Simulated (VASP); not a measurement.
The input files of a VASP run:

File KPOINTS:
```
Automatic mesh
0
Gamma
10 10 5
0 0 0
```

### INCAR
```
SYSTEM = Zr
PREC = Accurate
ENCUT = 400
EDIFF = 1E-6
NELM = 100
ALGO = Normal
LREAL = .FALSE.
LASPH = .TRUE.
ISMEAR = 0
SIGMA = 0.8
GGA = PE
LMAXMIX = 4
LWAVE = .FALSE.
LCHARG = .FALSE.
ISIF = 2
```

**POSCAR**
```
Zr
1
    1.6473000000    -2.8532070000     0.0000000000
    1.6473000000     2.8532070000     0.0000000000
    0.0000000000     0.0000000000     5.2530000000
Zr
2
Direct
  0.3333330000   0.6666670000   0.2500000000
  0.6666670000   0.3333330000   0.7500000000
```

POTCAR, in this order: Zr_sv (PBE.64 set). Program: vasp_std.

**Question.** What happens when VASP runs on this input?

**Answer.** There is a fault: SIGMA is far too large. The run ends without an error. Against the sound run, the energy per atom (σ→0) rises by 0.025 eV/atom; the pressure rises by 1.63 GPa.

**standard output**
```
 POSCAR found type information on POSCAR Zr
 POSCAR found :  1 types and       2 ions
 Reading from existing POTCAR
 Reading from existing POTCAR
 LDA part: xc-table for (Slater+PW92), standard interpolation
 POSCAR, INCAR and KPOINTS ok, starting setup
 WAVECAR not read
 entering main loop
       N       E                     dE             d eps       ncg     rms          rms(c)
DAV:   1     0.179844077075E+03    0.17984E+03   -0.12018E+04  1344   0.122E+03
DAV:   2    -0.567039952843E+01   -0.18551E+03   -0.18386E+03  1728   0.370E+02
DAV:   3    -0.179830381823E+02   -0.12313E+02   -0.12233E+02  2592   0.671E+01
DAV:   4    -0.181523065271E+02   -0.16927E+00   -0.16921E+00  1480   0.941E+00
DAV:   5    -0.181562342612E+02   -0.39277E-02   -0.39275E-02  2152   0.102E+00    0.126E+01
DAV:   6    -0.175251316933E+02    0.63110E+00   -0.10267E+00  1400   0.869E+00    0.477E+00
DAV:   7    -0.174043050521E+02    0.12083E+00   -0.62074E-01  1920   0.587E+00    0.110E+00
DAV:   8    -0.174091515951E+02   -0.48465E-02   -0.37289E-02  1776   0.158E+00    0.293E-01
DAV:   9    -0.174093699213E+02   -0.21833E-03   -0.22076E-03  1672   0.485E-01    0.363E-02
DAV:  10    -0.174093210168E+02    0.48904E-04   -0.56721E-05  1968   0.483E-02    0.236E-02
DAV:  11    -0.174093197349E+02    0.12820E-05   -0.12329E-05  1608   0.421E-02    0.475E-03
DAV:  12    -0.174093197489E+02   -0.14071E-07   -0.53633E-07  1080   0.428E-03

 -----------------------------------------------------------------------------
|                                                                             |
|           W    W    AA    RRRRR   N    N  II  N    N   GGGG   !!!           |
|           W    W   A  A   R    R  NN   N  II  NN   N  G    G  !!!           |
|           W    W  A    A  R    R  N N  N  II  N N  N  G       !!!           |
|           W WW W  AAAAAA  RRRRR   N  N N  II  N  N N  G  GGG   !            |
|           WW  WW  A    A  R   R   N   NN  II  N   NN  G    G                |
|           W    W  A    A  R    R  N    N  II  N    N   GGGG   !!!           |
|                                                                             |
|     Your highest band is occupied at some k-points! Unless you are          |
|     performing a calculation for an insulator or semiconductor, without     |
|     unoccupied bands, you have included TOO FEW BANDS!! Please increase     |
|     the parameter NBANDS in file INCAR to ensure that the highest band      |
|     is unoccupied at all k-points. It is always recommended to include      |
|     a few unoccupied bands to accelerate the convergence of                 |
|     molecular-dynamics runs (even for insulators or semiconductors),        |
|     since the presence of unoccupied bands improves wavefunction            |
|     prediction and helps to suppress 'band-crossings'.                      |
|                                                                             |
 -----------------------------------------------------------------------------

   1 F= -.17409320E+02 E0= -.16956167E+02  d E =-.906306E+00
```

**OUTCAR**
```
------------------------ aborting loop because EDIFF is reached ----------------------------------------
  FORCE on cell =-STRESS in cart. coord.  units (eV):
  Direction    XX          YY          ZZ          XY          YZ          ZX
  --------------------------------------------------------------------------------------
  Total       -1.1753681     -1.1753679     -0.6769174      0.0000000     -0.0000000      0.0000000
  in kB      -38.1365249    -38.1365170    -21.9635692      0.0000000     -0.0000000      0.0000000
  external PRESSURE =     -32.7455370 kB  Pullay stress =       0.0000000 kB
  volume of cell :       49.38
      direct lattice vectors                 reciprocal lattice vectors
     1.647300000 -2.853207000  0.000000000     0.303526984 -0.175241404  0.000000000
     1.647300000  2.853207000  0.000000000     0.303526984  0.175241404  0.000000000
     0.000000000  0.000000000  5.253000000     0.000000000  0.000000000  0.190367409
 POSITION                                       TOTAL-FORCE (eV/Angst)
 -----------------------------------------------------------------------------------
      1.64730      0.95107      1.31325         0.000000      0.000000      0.000000
      1.64730     -0.95107      3.93975        -0.000000     -0.000000      0.000000
 -----------------------------------------------------------------------------------
    total drift:                                0.000000      0.001152     -0.000019
  FREE ENERGIE OF THE ION-ELECTRON SYSTEM (eV)
  ---------------------------------------------------
  free  energy   TOTEN  =       -17.4093197489 eV

  energy  without entropy=      -16.5030139526  energy(sigma->0) =      -16.95616685
```
(Selected blocks of OUTCAR.)

To mend it, set ISMEAR = 1, set SIGMA = 0.1.

The mended run (PBE GGA, plane waves, VASP's PBE PAW potentials (set 64)) converges, and its OSZICAR ends with
```
   1 F= -.17005991E+02 E0= -.17006729E+02  d E =0.221497E-02
```

The compound is Zr in the hcp structure. The cell was not relaxed at this level. The warning that the highest band is occupied comes from the large SIGMA: the mended run, with the same number of bands, doesn't give it.
